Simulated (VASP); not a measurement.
# TlS (P1) in VASP: single point with HSE06

Aim: the single point of TlS with HSE06.

All numbers are computed with VASP 6.6.1; they aren't measurements. Logs are shortened: lines on timing, memory, paths and dates and some standing lists are left out, and cuts for length are marked.

**1. Starting point**

The typed cell holds 8 atoms: a = 4.319 Å, b = 4.132 Å, c = 14.743 Å, α = 88.47°, β = 88.34°, γ = 57.08°.

The cell was built by a generator and needn't be a form met in nature.

**2. Single point, HSE06**

POSCAR

```
TlS
1.0
    2.1149797300      3.7656762000      0.0610982400
   -1.9247956100      3.6558733200      0.0545764100
    0.0232552200      0.2381526300     14.7413995800
Tl S
4 4
Direct
    0.3396220000      0.3356090000      0.1022200000
    0.6808030000      0.6617100000      0.5941860000
    0.3130770000      0.3750230000      0.3993950000
    0.6611870000      0.6697240000      0.8922020000
    0.9617100000      0.0566460000      0.9967010000
    0.0062900000      0.0067170000      0.5073910000
    0.6540040000      0.6813390000      0.2547200000
    0.3140110000      0.3339680000      0.7511440000
```

INCAR.step1

```
PREC = Accurate
ENCUT = 520
EDIFF = 1E-5
ISMEAR = -1
SIGMA = 0.1
LREAL = False
LASPH = True
NELM = 100
ALGO = Normal
ISIF = 2
LWAVE = True
LCHARG = False
GGA = PE
NBANDS = 48
```

INCAR.step2

```
PREC = Accurate
ENCUT = 520
EDIFF = 1E-6
ISMEAR = -1
SIGMA = 0.1
LREAL = False
LASPH = True
NELM = 100
ALGO = Normal
ISIF = 2
LWAVE = False
LCHARG = False
GGA = PE
LHFCALC = True
HFSCREEN = 0.2079
PRECFOCK = Fast
ISTART = 1
NBANDS = 48
```

KPOINTS

```
Automatic mesh
0
Gamma
  3 3 1
```

Potentials or basis: VASP PAW PBE potentials, release 64 (Tl_d, S).

On the command line:

```sh
$ cat potpaw_PBE.64/Tl_d/POTCAR potpaw_PBE.64/S/POTCAR > POTCAR
$ cp INCAR.step1 INCAR
$ mpirun -np 1 vasp_std > vasp.out
$ cp INCAR.step2 INCAR
$ mpirun -np 1 vasp_std > vasp.out
```

OUTCAR:

```text
PREC = Accurate
   ENCUT = 520
   EDIFF = 1E-6
   ISMEAR = -1
   LREAL = False
   LASPH = True
   NELM = 100
   ISIF = 2
   GGA = PE
   LHFCALC = True
   HFSCREEN = 0.2079
   PRECFOCK = Fast
   ISTART = 1

 ion  position               nearest neighbor table
   1  0.340  0.336  0.102-   5 2.73   5 2.93   5 2.95   7 3.17   7 3.32   7 3.38   4 3.88   4 3.89
                             4 4.00
   2  0.681  0.662  0.594-   6 2.62   6 2.76   6 2.79   8 3.29   8 3.31   8 3.41   3 3.65   3 3.77
                             3 3.83
   3  0.313  0.375  0.399-   6 2.73   6 2.92   6 3.00   7 3.17   7 3.24   7 3.25   2 3.65   2 3.77
                             2 3.83
   4  0.661  0.670  0.892-   5 2.61   5 2.94   5 3.02   8 3.08   8 3.12   8 3.33   1 3.88   1 3.89
                             1 4.00
   5  0.962  0.057  0.997-   4 2.61   1 2.73   1 2.93   4 2.94   1 2.95   4 3.02
   6  0.006  0.007  0.507-   2 2.62   3 2.73   2 2.76   2 2.79   3 2.92   3 3.00
   7  0.654  0.681  0.255-   3 3.17   1 3.17   3 3.24   3 3.25   1 3.32   1 3.38
   8  0.314  0.334  0.751-   4 3.08   4 3.12   2 3.29   2 3.31   4 3.33   2 3.41

  Warning from LATTYP: Got some problem with cell dimensions!
  Tried to take original basis but could not verify dimensions!
  LATTYP: Found a triclinic cell.
 ALAT       =     7.2735768742
 B/A-ratio  =     0.5556100722
 C/A-ratio  =     2.0269726671
 COS(alpha) =     0.0036292356
 COS(beta)  =     0.0192368632
 COS(gamma) =     0.8603582895

  Lattice vectors:

 A1 = (  -6.1547550700,  -3.8754790800,  -0.0676200700)
 A2 = (  -4.0397753400,  -0.1098028800,  -0.0065218300)
 A3 = (  -0.0232552200,  -0.2381526300, -14.7413995800)

Analysis of symmetry for initial positions (statically):
=====================================================================
 Subroutine PRICEL returns:
 Original cell was already a primitive cell.

 Routine SETGRP: Setting up the symmetry group for a
 triclinic supercell.

 Subroutine GETGRP returns: Found  1 space group operations
 (whereof  1 operations were pure point group operations)
 out of a pool of  2 trial point group operations.

The static configuration has the point symmetry C_1 .

Analysis of symmetry for dynamics (positions and initial velocities):
=====================================================================
 Subroutine PRICEL returns:
 Original cell was already a primitive cell.

 Routine SETGRP: Setting up the symmetry group for a
 triclinic supercell.

 Subroutine GETGRP returns: Found  1 space group operations
 (whereof  1 operations were pure point group operations)
 out of a pool of  2 trial point group operations.

The dynamic configuration has the point symmetry C_1 .

 Subroutine INISYM returns: Found  1 space group operations
 (whereof  1 operations are pure point group operations),
 and found     1 'primitive' translations

----------------------------------------------------------------------------------------

                                     Primitive cell

  volume of cell :     220.7740

  direct lattice vectors                    reciprocal lattice vectors
     2.114979730  3.765676200  0.061098240     0.244049067  0.128527131 -0.002461401
    -1.924795610  3.655873320  0.054576410    -0.251373729  0.141213814 -0.001884807
     0.023255220  0.238152630 14.741399580    -0.000080853 -0.001055512  0.067853344

  length of vectors
     4.319396890  4.131976096 14.743341516     0.275835511  0.288329058  0.067861601

  position of ions in fractional coordinates (direct lattice)
     0.339622000  0.335609000  0.102220000
     0.680803000  0.661710000  0.594186000
     0.313077000  0.375023000  0.399395000
     0.661187000  0.669724000  0.892202000
     0.961710000  0.056646000  0.996701000
     0.006290000  0.006717000  0.507391000
     0.654004000  0.681339000  0.254720000
     0.314011000  0.333968000  0.751144000

  ion indices of the primitive-cell ions
   primitive index   ion index
                 1           1
                 2           2
                 3           3
                 4           4
                 5           5
                 6           6
                 7           7
                 8           8

----------------------------------------------------------------------------------------

 KPOINTS: Automatic mesh

Automatic generation of k-mesh.
 Grid dimensions read from file:
 generate k-points for:    3    3    1

 Generating k-lattice:

  Cartesian coordinates                     Fractional coordinates (reciprocal lattice)
     0.081349689  0.042842377 -0.000820467     0.333333333  0.000000000  0.000000000
    -0.083791243  0.047071271 -0.000628269     0.000000000  0.333333333  0.000000000
    -0.000080853 -0.001055512  0.067853344     0.000000000  0.000000000  1.000000000

  Length of vectors
     0.091945170  0.096109686  0.067861601

  Shift w.r.t. Gamma in fractional coordinates (k-lattice)
     0.000000000  0.000000000  0.000000000

 Subroutine IBZKPT returns following result:
 ===========================================

 Found      5 irreducible k-points:

 Following reciprocal coordinates:
            Coordinates               Weight
  0.000000  0.000000  0.000000      1.000000
  0.333333  0.000000 -0.000000      2.000000
 -0.000000  0.333333 -0.000000      2.000000
  0.333333  0.333333  0.000000      2.000000
 -0.333333  0.333333 -0.000000      2.000000
   k-points           NKPTS =      5   k-points in BZ     NKDIM =      9   number of bands    NBANDS=     48
   number of dos      NEDOS =    301   number of ions     NIONS =      8
   total plane-waves  NPLWV = 114688
   dimension x,y,z NGX =    32 NGY =   32 NGZ =  112
   dimension x,y,z NGXF=    64 NGYF=   64 NGZF=  224
   ions per type =               4   4
   NGX,Y,Z   is equivalent  to a cutoff of  12.32, 12.87, 12.63 a.u.
   NGXF,Y,Z  is equivalent  to a cutoff of  24.63, 25.75, 25.26 a.u.
 SYSTEM =  unknown system
   PREC   = accura    normal or accurate (medium, high low for compatibility)
   ISTART =      1    job   : 0-new  1-cont  2-samecut
   ICHARG =      0    charge: 1-file 2-atom 10-const
   ISPIN  =      1    spin polarized calculation?
   LNONCOLLINEAR =      F non collinear calculations
   LSORBIT =      F    spin-orbit coupling
   LASPH  =      T    aspherical Exc in radial PAW
   ENCUT  =  520.0 eV  38.22 Ry    6.18 a.u.   8.03  7.68 27.41*2*pi/ulx,y,z
   NELM   =    100;   NELMIN=  2; NELMDL=  0     # of ELM steps
   EDIFF  = 0.1E-05   stopping-criterion for ELM
   LREAL  =      F    real-space projection
   EDIFFG = 0.1E-04   stopping-criterion for IOM
   NSW    =      0    number of steps for IOM
   IBRION =     -1    ionic relax: 0-MD 1-quasi-New 2-CG
   NFREE  =      0    steps in history (QN), initial steepest desc. (CG)
   ISIF   =      2    stress and relaxation
   ISYM   =      3    0-nonsym 1-usesym 2-fastsym
   POTIM  = 0.5000    time-step for ionic-motion
   TEBEG  =    0.0;   TEEND  =   0.0 temperature during run
   PSTRESS=    0.0 pullay stress
   NELECT =      76.0000    total number of electrons
   NUPDOWN=      -1.0000    fix difference up-down
   EMIN   =  10.00;   EMAX   =-10.00  energy-range for DOS
   EFERMI =   0.00;   METHOD = LEGACY
   ISMEAR =    -1;   SIGMA  =   0.10  broadening in eV -4-tet -1-fermi 0-gaus
   EFERMI_NEDOS =   21; number of points for ismear=-14 and -15
   IALGO  =     38    algorithm
   IMIX   =      1    mixing-type and parameters
     AMIX     =   0.40;   BMIX     =  1.00
     AMIX_MAG =   1.60;   BMIX_MAG =  1.00
  volume/ion in A,a.u.               =      27.60       186.23
  Fermi-wavevector in a.u.,A,eV,Ry     =   1.147352  2.168181 17.910938  1.316417
  Thomas-Fermi vector in A             =   2.284032
   LORBIT       =      0    0 simple, 1 ext, 2 COOP (PROOUT), +10 PAW based schemes
   GGA     = PE    functional components
   LHFCALC =     T    Hartree Fock is set to
   PRECFOCK=fast      Normal, Fast or Accurate (Low or Medium for compatibility)
   ENCUT4O =  -1.0   cutoff for four orbital integrals eV
   NKREDX  =     1    reduce k-point grid by
   NKREDY  =     1    reduce k-point grid by
   NKREDZ  =     1    reduce k-point grid by
   AEXX    =    0.2500 exact exchange contribution
   HFSCREEN=    0.2079 screening length (either q_TF or 0.3 A-1)
   HFSCREENC=   0.2079 screening length for correlation (either q_TF or 0.3 A-1)
   ENCUTFOCK=  -1.0 apply spherical cutoff to Coloumb kernel
   IVDW    =     0    specifies the selected vdW correction
   LEPSILON=     F    determine dielectric tensor
   LRPA    =     F    only Hartree local field effects (RPA)
 non-spin polarized calculation
  energy-cutoff  :      520.00
  volume of cell :      220.77
 maximum number of plane-waves:      5960
  NGX = 18; NGY = 18; NGZ = 64

 number of electron      75.9999997 magnetization

 Free energy of the ion-electron system (eV)
  ---------------------------------------------------
  ext. energy  EPLUGINS =         0.00000000
  ---------------------------------------------------
  free energy    TOTEN  =       -30.30375467 eV

  energy without entropy =      -30.25850671  energy(sigma->0) =      -30.28113069

 E-fermi :   3.6859     XC(G=0):  -7.7003

 val. band max:        3.4974195536   @ k =   0.0000   0.0000   0.0000
 cond. band min:       3.8941552707   @ k =  -0.3333   0.3333  -0.0000
 fundamental gap:      0.3967357171
 Fermi energy:         3.6859484015

 k-point     1 :       0.0000    0.0000    0.0000
  band No.  band energies     occupation
      1     -11.7511      2.00000
      2     -11.2747      2.00000
      3      -9.1632      2.00000
      4      -9.1191      2.00000
      5      -9.0428      2.00000
      6      -8.9755      2.00000
[... 40 lines left out ...]
     47       9.2240      0.00000
     48      10.8348      0.00000

 k-point     2 :       0.3333    0.0000   -0.0000
  band No.  band energies     occupation
      1     -11.5725      2.00000
      2     -11.1118      2.00000
      3      -9.1726      2.00000
      4      -9.1187      2.00000
      5      -9.0708      2.00000
      6      -8.9734      2.00000
[... 145 lines left out ...]
 k-point     5 :      -0.3333    0.3333   -0.0000
  band No.  band energies     occupation
      1     -11.5012      2.00000
      2     -11.0442      2.00000
      3      -9.2703      2.00000
      4      -9.1292      2.00000
      5      -9.0148      2.00000
      6      -8.9788      2.00000
[... 40 lines left out ...]
     47       9.2695      0.00000
     48       9.6033      0.00000

------------------------ aborting loop because EDIFF is reached ----------------------------------------

  FORCE on cell =-STRESS in cart. coord.  units (eV):
  Direction    XX          YY          ZZ          XY          YZ          ZX
  --------------------------------------------------------------------------------------
  -------------------------------------------------------------------------------------
  Total        0.4323001     -2.3725252     -9.9434013     -1.2636998      0.4385199     -0.9222663
  in kB        3.1372415    -17.2176335    -72.1601781     -9.1707857      3.1823791     -6.6929717
  external PRESSURE =     -28.7468567 kB  Pullay stress =       0.0000000 kB

 VOLUME and BASIS-vectors are now :
 -----------------------------------------------------------------------------
  energy-cutoff  :      520.00
  volume of cell :      220.77
      direct lattice vectors                 reciprocal lattice vectors
     2.114979730  3.765676200  0.061098240     0.244049067  0.128527131 -0.002461401
    -1.924795610  3.655873320  0.054576410    -0.251373729  0.141213814 -0.001884807
     0.023255220  0.238152630 14.741399580    -0.000080853 -0.001055512  0.067853344

 POSITION                                       TOTAL-FORCE (eV/Angst)
 -----------------------------------------------------------------------------------
      0.07469      2.53019      1.54593        -0.283775     -0.173048      1.422402
      0.18005      5.12432      8.83684        -0.293361      0.177098      1.954370
     -0.05040      2.64510      5.92724         0.317035     -0.060358     -1.903054
      0.13006      5.15072     13.22925        -0.527302      0.393050     -1.735661
      1.94814      4.06595     14.75462         0.843679     -0.156649     -0.038316
      0.01217      0.16908      7.48040        -0.029147     -0.072018     -0.329300
      0.07769      5.01432      3.83207        -0.148163      0.084752      0.241831
      0.03877      2.58230     11.11033         0.121034     -0.192828      0.387729
 -----------------------------------------------------------------------------------
    total drift:                                0.000058      0.000216     -0.000039

  FREE ENERGIE OF THE ION-ELECTRON SYSTEM (eV)
  ---------------------------------------------------
  free  energy   TOTEN  =       -30.3037546658 eV

  energy  without entropy=      -30.2585067150  energy(sigma->0) =      -30.28113069
```

Run time: 12 min. Hardware: 1 thread of AMD EPYC 9R45 (Zen 5), shared host; peak memory 0.45 GiB.

Results:

```
Free energy            : -30.3038 eV
Pressure               : -2.9 GPa
Largest force          : 1.984 eV/Å
Band gap on the k mesh : 0.40 eV, indirect (least direct gap 0.67 eV)
```

Forces on the atoms (eV/Å):
```
Tl  -0.284 -0.173  1.422
Tl  -0.293  0.177  1.954
Tl   0.317 -0.060 -1.903
Tl  -0.527  0.393 -1.736
S    0.844 -0.157 -0.038
S   -0.029 -0.072 -0.329
S   -0.148  0.085  0.242
S    0.121 -0.193  0.388
```

Levels at points of the mesh, in eV from the valence-band top:
```tsv
k point	band 34	band 35	band 36	band 37	band 38	band 39	band 40	band 41	band 42	band 43
(0.00, 0.00, 0.00)	-0.31	-0.25	-0.22	-0.13	0.00	0.67	2.16	2.68	4.27	4.40
```

Caveat: the k mesh is coarse (spacing up to 0.60 Å⁻¹), so the values aren't converged, least of all with exact exchange; the PAW data sets were made with another functional, which shifts forces and pressure a little; spin-orbit coupling is left out, which as a rule narrows the gap of such compounds by several tenths of an eV; an odd mesh through Γ misses points on the zone boundary, where band edges often lie.
